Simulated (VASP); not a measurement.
# 1T-SnS2 monolayer and its bilayer, part 5 of 6

What are the lattice, gap and band positions of 1T-SnS2 monolayer, and what does a second sheet change?

VASP 6.6.1, plane waves and PAW; the level of theory is named at each step.

So far. Step 12 (A rigid stacking): Energy at zero smearing: -15.60151 eV.

### Step 13. Relaxing the bilayer

Level of this step: optB86b-vdW; plane waves and PAW (Sn, S) (VASP).

The lowest stacking relaxes at the monolayer's lattice.

Input file INCAR:

```
SYSTEM = SnS2
PREC = Normal
ENCUT = 350
EDIFF = 1E-07
NELM = 120
ISMEAR = 0
SIGMA = 0.03
LREAL = .FALSE.
ALGO = Fast
GGA = MK
AGGAC = 0
LUSE_VDW = .TRUE.
PARAM1 = 0.1234
PARAM2 = 1
LASPH = .TRUE.
NBANDS = 22
LORBIT = 11
LWAVE = .FALSE.
LCHARG = .FALSE.
KPAR = 4
IBRION = 2
NSW = 70
ISIF = 2
EDIFFG = -0.004
POTIM = 0.8
MAXMIX = 40
IDIPOL = 3
LDIPOL = .TRUE.
DIPOL = 0.5 0.5 0.5
```

Input file POSCAR:

```
SnS2
1.0
    3.6676826541      0.0000000000      0.0000000000
   -1.8338413270      3.1763063514      0.0000000000
    0.0000000000      0.0000000000     26.0507999584
Sn S
2 4
Direct
    0.0000000000      0.0000000000      0.3833932200
    0.0000000000      0.0000000000      0.6166067800
    0.3333333300      0.6666666700      0.3262855700
    0.6666666700      0.3333333300      0.4405008700
    0.3333333300      0.6666666700      0.5594991300
    0.6666666700      0.3333333300      0.6737144300
```

Input file KPOINTS:

```
Automatic mesh
0
Gamma
9 9 1
0 0 0
```

The projector-augmented-wave data sets are Sn and S (PBE family, release 64).

Command:

```bash
$ mpirun -np 4 vasp_std
```

What it wrote:

```text
[... set-up lines as in an earlier step ...]
 entering main loop
       N       E                     dE             d eps       ncg     rms          rms(c)
[... 5 cycles as in an earlier step ...]
RMM:   6    -0.156962568383E+02    0.98034E+00   -0.16330E+00   528   0.493E+00    0.773E+00
RMM:   7    -0.156795763385E+02    0.16680E-01   -0.17033E+00   531   0.502E+00    0.190E+00
RMM:   8    -0.156010714183E+02    0.78505E-01   -0.31757E-01   528   0.262E+00    0.303E-01
RMM:   9    -0.156025253345E+02   -0.14539E-02   -0.24427E-02   548   0.968E-01    0.152E-01
RMM:  10    -0.156028744146E+02   -0.34908E-03   -0.57900E-03   606   0.394E-01    0.573E-02
RMM:  11    -0.156030609550E+02   -0.18654E-03   -0.97755E-04   558   0.167E-01    0.238E-02
RMM:  12    -0.156030757528E+02   -0.14798E-04   -0.24075E-04   616   0.793E-02    0.155E-02
RMM:  13    -0.156030902367E+02   -0.14484E-04   -0.46705E-05   644   0.321E-02    0.514E-03
RMM:  14    -0.156031031019E+02   -0.12865E-04   -0.60826E-06   554   0.123E-02    0.527E-03
RMM:  15    -0.156031073096E+02   -0.42077E-05   -0.18848E-06   539   0.642E-03    0.107E-03
RMM:  16    -0.156031107801E+02   -0.34705E-05   -0.54039E-07   419   0.330E-03    0.654E-04
RMM:  17    -0.156031135408E+02   -0.27606E-05   -0.25972E-07   377   0.230E-03    0.650E-04
RMM:  18    -0.156031164244E+02   -0.28836E-05   -0.27083E-07   369   0.224E-03    0.888E-04
RMM:  19    -0.156031169702E+02   -0.54575E-06   -0.18245E-07   364   0.179E-03    0.306E-04
RMM:  20    -0.156031171458E+02   -0.17562E-06   -0.35837E-08   313   0.858E-04    0.120E-04
RMM:  21    -0.156031176848E+02   -0.53901E-06   -0.13562E-08   279   0.716E-04    0.779E-05
RMM:  22    -0.156031179026E+02   -0.21777E-06   -0.95547E-09   270   0.651E-04    0.517E-05
RMM:  23    -0.156031180436E+02   -0.14101E-06   -0.97276E-09   262   0.628E-04    0.624E-05
RMM:  24    -0.156031180740E+02   -0.30424E-07   -0.28478E-09   178   0.404E-04
   1 F= -.15603118E+02 E0= -.15603118E+02  d E =-.156031E+02
 curvature:   0.00 expect dE= 0.000E+00 dE for cont linesearch  0.000E+00
 trial: gam= 0.00000 g(F)=  0.376E-03 g(S)=  0.000E+00 ort = 0.000E+00 (trialstep = 0.100E+01)
 search vector abs. value=  0.376E-03
 bond charge predicted
       N       E                     dE             d eps       ncg     rms          rms(c)
DAV:   1    -0.156032187549E+02   -0.10071E-03   -0.31113E-02   672   0.826E-01    0.108E-01
RMM:   2    -0.156035656048E+02   -0.34685E-03   -0.66683E-03   528   0.362E-01    0.198E-01
RMM:   3    -0.156033378454E+02    0.22776E-03   -0.47408E-03   528   0.296E-01    0.590E-02
RMM:   4    -0.156033492194E+02   -0.11374E-04   -0.39240E-04   528   0.109E-01    0.418E-02
RMM:   5    -0.156033295920E+02    0.19627E-04   -0.16038E-04   528   0.604E-02    0.322E-02
RMM:   6    -0.156033263202E+02    0.32718E-05   -0.18814E-05   531   0.238E-02    0.853E-03
RMM:   7    -0.156033277024E+02   -0.13823E-05   -0.69878E-06   543   0.133E-02    0.173E-03
RMM:   8    -0.156033280308E+02   -0.32840E-06   -0.19683E-06   592   0.663E-03    0.287E-03
RMM:   9    -0.156033281049E+02   -0.74091E-07   -0.16582E-07   351   0.226E-03
   2 F= -.15603328E+02 E0= -.15603328E+02  d E =-.210031E-03
[... from here on, the cycles between the ionic steps are left out ...]
   3 F= -.15603332E+02 E0= -.15603332E+02  d E =-.213626E-03
   4 F= -.15603484E+02 E0= -.15603484E+02  d E =-.151974E-03
   5 F= -.15603516E+02 E0= -.15603516E+02  d E =-.184289E-03
   6 F= -.15603683E+02 E0= -.15603683E+02  d E =-.167206E-03
   7 F= -.15604162E+02 E0= -.15604162E+02  d E =-.645763E-03
   8 F= -.15605018E+02 E0= -.15605018E+02  d E =-.150227E-02
   9 F= -.15606324E+02 E0= -.15606324E+02  d E =-.280811E-02
  10 F= -.15607301E+02 E0= -.15607301E+02  d E =-.378528E-02
  11 F= -.15606647E+02 E0= -.15606647E+02  d E =0.653869E-03
  12 F= -.15607379E+02 E0= -.15607379E+02  d E =-.772389E-04
  13 F= -.15607378E+02 E0= -.15607378E+02  d E =-.767804E-04
  14 F= -.15607378E+02 E0= -.15607378E+02  d E =-.772119E-04
  15 F= -.15607210E+02 E0= -.15607210E+02  d E =0.168572E-03
 trial-energy change:    0.000169  1 .order    0.000166   -0.000094    0.000426
 step:   0.5788(harm=  0.5945)  dis= 0.00051  next Energy=   -15.607387 (dE=-0.832E-05)
 bond charge predicted
       N       E                     dE             d eps       ncg     rms          rms(c)
DAV:   1    -0.156073578794E+02   -0.14796E-03   -0.13065E-02   576   0.546E-01    0.808E-02
RMM:   2    -0.156073676471E+02   -0.97677E-05   -0.63580E-04   528   0.152E-01    0.164E-02
RMM:   3    -0.156073813631E+02   -0.13716E-04   -0.11183E-04   542   0.678E-02    0.305E-03
RMM:   4    -0.156073869379E+02   -0.55748E-05   -0.40389E-05   674   0.338E-02    0.673E-03
RMM:   5    -0.156073865852E+02    0.35266E-06   -0.29664E-06   552   0.890E-03    0.394E-03
RMM:   6    -0.156073864059E+02    0.17928E-06   -0.94326E-07   514   0.482E-03    0.326E-03
RMM:   7    -0.156073864555E+02   -0.49535E-07   -0.14235E-07   339   0.237E-03
  16 F= -.15607386E+02 E0= -.15607386E+02  d E =-.797427E-05
 curvature:  -0.30 expect dE=-0.122E-05 dE for cont linesearch -0.208E-08
 trial: gam= 0.12828 g(F)=  0.412E-05 g(S)=  0.000E+00 ort = 0.448E-06 (trialstep = 0.274E+01)
 search vector abs. value=  0.471E-05
 reached required accuracy - stopping structural energy minimisation
```

The job ended after 8.8 min (4 MPI ranks of Intel Xeon 6975P-C (Granite Rapids), shared host; peak memory 1.8 GiB; 35 min of CPU time).

Parts of OUTCAR (step 13):

```text
   NELECT =      32.0000    total number of electrons

 E-fermi :  -2.0797

 k-point     1 :       0.0000    0.0000    0.0000
  band No.  band energies     occupation
    ...
     12      -2.6708      2.00000
     13      -2.4138      2.00000
     14      -2.4138      2.00000
     15      -2.3430      2.00000
     16      -2.3430      2.00000
     17      -0.1178      0.00000
     18       0.5186      0.00000
     19       1.5612      0.00000
     20       1.5863      0.00000
     21       3.0757      0.00000
    ...

Total vdW correction in eV:      7.3916657

  Total        0.2071831      0.2071831      0.0147294      0.0000000      0.0000000     -0.0000000
  in kB        1.0937794      1.0937794      0.0777609      0.0000000      0.0000000     -0.0000000
  external PRESSURE =       0.7551066 kB  Pullay stress =       0.0000000 kB

 POSITION                                       TOTAL-FORCE (eV/Angst)
 -----------------------------------------------------------------------------------
      0.00000      0.00000     10.07859         0.000000      0.000000     -0.003636
      0.00000      0.00000     15.97221        -0.000000      0.000000      0.003636
     -0.00000      2.11754      8.59106        -0.000000      0.000000     -0.002593
      1.83384      1.05877     11.56708        -0.000000      0.000000      0.002595
     -0.00000      2.11754     14.48372         0.000000      0.000000     -0.002595
      1.83384      1.05877     17.45974         0.000000      0.000000      0.002593
 -----------------------------------------------------------------------------------
    total drift:                                0.000000     -0.000000      0.000000

  FREE ENERGIE OF THE ION-ELECTRON SYSTEM (eV)
  ---------------------------------------------------
  free  energy   TOTEN  =       -15.6073864555 eV

  energy  without entropy=      -15.6073864555  energy(sigma->0) =      -15.60738646

Total vdW correction in eV:      7.3916806

 vacuum level on the upper side and lower side of the slab         4.306         4.306

[... 10 parts as in an earlier step ...]

[... 9 further parts left out ...]
```

Step by step:

```csv
step,energy less that of the first step (eV),largest force (eV/Å)
1,0.0000,0.0493
2,-0.0002,0.0366
3,-0.0002,0.0435
4,-0.0004,0.0253
5,-0.0004,0.0433
6,-0.0006,0.0415
7,-0.0010,0.0379
8,-0.0019,0.0291
9,-0.0032,0.0144
10,-0.0042,0.0278
11,-0.0035,0.0799
12,-0.0043,0.0110
13,-0.0043,0.0112
14,-0.0043,0.0113
15,-0.0041,0.0568
16,-0.0043,0.0036
```

The atoms that moved most (Å):

```csv
atom,dx,dy,dz,length
S5,0.000,0.000,-0.092,0.092
S4,0.000,0.000,0.092,0.092
S3,0.000,0.000,0.091,0.091
S6,0.000,0.000,-0.091,0.091
Sn2,0.000,0.000,-0.091,0.091
Sn1,0.000,0.000,0.091,0.091
```

Final coordinates:

```cif
data_structure
_symmetry_space_group_name_H-M 'P 1'
_symmetry_Int_Tables_number 1
_cell_length_a 3.6677
_cell_length_b 3.6677
_cell_length_c 26.0508
_cell_angle_alpha 90.000
_cell_angle_beta 90.000
_cell_angle_gamma 120.000
_cell_volume 303.48
loop_
_atom_site_label
_atom_site_type_symbol
_atom_site_fract_x
_atom_site_fract_y
_atom_site_fract_z
_atom_site_occupancy
Sn1 Sn 0.00000 0.00000 0.38688 1
Sn2 Sn 0.00000 0.00000 0.61312 1
S3 S 0.33333 0.66667 0.32978 1
S4 S 0.66667 0.33333 0.44402 1
S5 S 0.33333 0.66667 0.55598 1
S6 S 0.66667 0.33333 0.67022 1
```

This step gave:

```
electronic steps               : 183
free energy (TOTEN)            : -15.61 eV
Fermi energy                   : -2.080 eV
dipole moment                  : 0, 0, 0 e·Å
gap on the k-mesh              : 1.510 eV
least direct gap on the k-mesh : 1.716 eV
```

The run ended after 16 ionic steps, 0.004 eV below its first step, once the forces on the free atoms met EDIFFG = -0.004.

### Step 14. Levels and bands of the bilayer

The same static run as for one sheet shows what the neighbour does to the levels.

INCAR: that of step 13 with these lines changed.

```diff
@@ -3,3 +3,3 @@
 ENCUT = 350
-EDIFF = 1E-07
+EDIFF = 1E-06
 NELM = 120
@@ -20,8 +20,2 @@
 KPAR = 4
-IBRION = 2
-NSW = 70
-ISIF = 2
-EDIFFG = -0.004
-POTIM = 0.8
-MAXMIX = 40
 IDIPOL = 3
@@ -29 +23,4 @@
 DIPOL = 0.5 0.5 0.5
+LVHAR = .TRUE.
+LVACPOTAV = .TRUE.
+NEDOS = 1500
```

Input file POSCAR:

```
SnS2
1.0
    3.6676826541      0.0000000000      0.0000000000
   -1.8338413270      3.1763063514      0.0000000000
    0.0000000000      0.0000000000     26.0507999584
Sn S
2 4
Direct
    0.0000000000      0.0000000000      0.3868823386
    0.0000000000      0.0000000000      0.6131176614
    0.3333333300      0.6666666700      0.3297810567
    0.6666666700      0.3333333300      0.4440200554
    0.3333333300      0.6666666700      0.5559799446
    0.6666666700      0.3333333300      0.6702189433
```

KPOINTS is that of step 13.

Input file KPOINTS_OPT:

```
Line mode
14
Line-mode
Reciprocal
  0.00000000   0.00000000   0.00000000 GAMMA
  0.50000000   0.00000000   0.00000000 M

  0.50000000   0.00000000   0.00000000 M
  0.33333333   0.33333333   0.00000000 K

  0.33333333   0.33333333   0.00000000 K
  0.00000000   0.00000000   0.00000000 GAMMA
```

Command:

```bash
$ mpirun -np 4 vasp_std
```

What it wrote:

```text
[... set-up lines as in an earlier step ...]
 entering main loop
       N       E                     dE             d eps       ncg     rms          rms(c)
DAV:   1     0.210600383878E+03    0.21060E+03   -0.90287E+03   528   0.806E+02
DAV:   2     0.104537265485E+02   -0.20015E+03   -0.19225E+03   782   0.175E+02
DAV:   3    -0.157967362673E+02   -0.26250E+02   -0.25593E+02   650   0.721E+01
DAV:   4    -0.166442130544E+02   -0.84748E+00   -0.84316E+00   692   0.155E+01
DAV:   5    -0.166767355593E+02   -0.32523E-01   -0.32511E-01   742   0.291E+00    0.116E+01
RMM:   6    -0.156997822609E+02    0.97695E+00   -0.16235E+00   536   0.492E+00    0.775E+00
RMM:   7    -0.156833616587E+02    0.16421E-01   -0.16971E+00   574   0.502E+00    0.189E+00
RMM:   8    -0.156052157629E+02    0.78146E-01   -0.31440E-01   573   0.262E+00    0.303E-01
RMM:   9    -0.156067523259E+02   -0.15366E-02   -0.24959E-02   656   0.969E-01    0.143E-01
RMM:  10    -0.156071441588E+02   -0.39183E-03   -0.62877E-03   739   0.401E-01    0.608E-02
RMM:  11    -0.156073159888E+02   -0.17183E-03   -0.93096E-04   686   0.159E-01    0.206E-02
RMM:  12    -0.156073424841E+02   -0.26495E-04   -0.21724E-04   754   0.742E-02    0.124E-02
RMM:  13    -0.156073563221E+02   -0.13838E-04   -0.36008E-05   722   0.274E-02    0.478E-03
RMM:  14    -0.156073719794E+02   -0.15657E-04   -0.51567E-06   538   0.121E-02    0.309E-03
RMM:  15    -0.156073757658E+02   -0.37865E-05   -0.15047E-06   453   0.609E-03    0.131E-03
RMM:  16    -0.156073796579E+02   -0.38920E-05   -0.50593E-07   423   0.372E-03    0.672E-04
RMM:  17    -0.156073838221E+02   -0.41642E-05   -0.36601E-07   419   0.364E-03    0.701E-04
RMM:  18    -0.156073851253E+02   -0.13032E-05   -0.50478E-07   434   0.400E-03    0.106E-03
RMM:  19    -0.156073850461E+02    0.79204E-07   -0.19189E-07   377   0.224E-03
 [... a notice as in an earlier step ...]

   1 F= -.15607385E+02 E0= -.15607385E+02  d E =-.710489E-12
 Start KPOINTS_OPT (optional k-point list driver)
k-point batch [1-12\42]
       N       E                     dE             ncg
DAV:   1     0.260362482589E+02   -0.35375E+04      528
DAV:   2    -0.226887070916E+04   -0.22949E+04      832
DAV:   3    -0.256650804913E+04   -0.29764E+03      668
DAV:   4    -0.257605311883E+04   -0.95451E+01      760
DAV:   5    -0.257634543107E+04   -0.29231E+00      710
DAV:   6    -0.257635982203E+04   -0.14391E-01      808
DAV:   7    -0.257636006518E+04   -0.24315E-03      702
DAV:   8    -0.257636007646E+04   -0.11277E-04      624
DAV:   9    -0.257636007696E+04   -0.50134E-06      478
[...]
k-point batch [37-42\42]
       N       E                     dE             ncg
DAV:   1     0.398808084848E+04   -0.40386E+03      264
DAV:   2     0.285255004522E+04   -0.11355E+04      428
DAV:   3     0.269791974508E+04   -0.15463E+03      338
DAV:   4     0.269271320063E+04   -0.52065E+01      372
DAV:   5     0.269253233661E+04   -0.18086E+00      370
DAV:   6     0.269252703852E+04   -0.52981E-02      382
DAV:   7     0.269252693787E+04   -0.10065E-03      362
DAV:   8     0.269252693539E+04   -0.24763E-05      314
DAV:   9     0.269252693528E+04   -0.11198E-06      234
```

Wall time 54 s (4 MPI ranks); peak memory 1.7 GiB.

(Part 5 of 6 ends here.)

[Lines on the potential files, build, host, timing and source positions are cut from VASP's logs without a mark.]

[Logs are printed without paths, hosts, clocks, repeated set-up lines and the standing remarks that a program may print on its own settings, such as how far it seeks lower states.]

[Hosts, paths, dates, database ids (printed as entryN), source tags and the programs' standing remarks are cut or masked in the printed files.]

[Runs that stopped without an error message from VASP are left out.]

[In band tables of VASP the shares of atoms and orbitals are scaled to a sum of 1 inside the atoms' spheres.]
